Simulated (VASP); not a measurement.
# Molecules with fluorine: excitations by TDDFT

PBE0, TDDFT by the Casida equation, VASP 6.6.1. Kernel: hybrid exchange, triplet; k mesh: 1 × 1 × 1; ENCUT (eV): 400.

| System | SMILES | First excitation (eV) | Binding of the first excitation (eV) |
|---|---|---|---|
| F₂ | FF | 4.04 | 4.205 |
| BHF₂ | FBF | 8.02 | 2.391 |
| KF | [F][K] | 4.66 | 1.039 |
| SF₄ | FS(F)(F)F | 5.40 | 2.493 |
| SO₂F₂ | O=S(=O)(F)F | 8.06 | 1.860 |
| CBr₂ClF | FC(Cl)(Br)Br | 4.57 | 1.820 |
| CHBrClF | FC(Cl)Br | 5.48 | 2.013 |

Limits: The strengths that the program prints for triplets aren't physical; they are zero without spin-orbit coupling.

## Input for KF

INCAR.step1:
```
SYSTEM = KF
EDIFF = 1E-5
ENCUT = 400
ISMEAR = 0
LASPH = .TRUE.
LCHARG = .FALSE.
LWAVE = .TRUE.
NBANDS = 48
PREC = Accurate
SIGMA = 0.02
```

INCAR.step2:
```
SYSTEM = KF
AEXX = 0.25
ALGO = Normal
CSHIFT = 0.1
EDIFF = 1E-7
ENCUT = 400
GGA = PE
HFRCUT = -1
ISMEAR = 0
ISTART = 1
LASPH = .TRUE.
LCHARG = .FALSE.
LHFCALC = .TRUE.
LOPTICS = .TRUE.
LWAVE = .TRUE.
NBANDS = 48
NEDOS = 2000
PREC = Accurate
PRECFOCK = Fast
SIGMA = 0.02
```

INCAR.step3:
```
SYSTEM = KF
AEXX = 0.25
ALGO = TDHF
ANTIRES = 0
CSHIFT = 0.15
EDIFF = 1E-7
ENCUT = 400
ENCUTGW = 150
GGA = PE
HFRCUT = -1
IBSE = 2
ISMEAR = 0
ISTART = 1
LADDER = .TRUE.
LASPH = .TRUE.
LCHARG = .FALSE.
LFXC = .TRUE.
LHARTREE = .TRUE.
LHFCALC = .TRUE.
LTRIPLET = .TRUE.
LWAVE = .FALSE.
NBANDS = 48
NBANDSO = 8
NBANDSV = 36
NBSEEIG = 6
NOMEGA = 1000
OMEGAMAX = 25
PREC = Accurate
PRECFOCK = Fast
SIGMA = 0.02
```

KPOINTS:
```
k-points
0
Gamma
  1 1 1
```

POSCAR:
```
KF
1.0
   10.9000000000      0.0000000000      0.0000000000
    0.0000000000     10.9000000000      0.0000000000
    0.0000000000      0.0000000000     10.9000000000
F K
1 1
Direct
    0.5854449523      0.4695137615      0.5429678899
    0.4145550477      0.5304862385      0.4570321101
```

Commands (each step's output is kept before the next begins):
```
cat potpaw_PBE.64/F/POTCAR potpaw_PBE.64/K_sv/POTCAR > POTCAR
cp INCAR.step1 INCAR
mpirun -np 4 vasp_gam > vasp.out
cp INCAR.step2 INCAR
mpirun -np 4 vasp_gam > vasp.out
cp INCAR.step3 INCAR
mpirun -np 4 vasp_gam > vasp.out
```

Run times: 7 timed runs behind this (inputs of 2 to 5 atoms) took 33 s to 3.9 min of wall time each (median 88 s), on 4 MPI ranks of various Intel Xeon processors. The hosts were shared, so the times are rough.
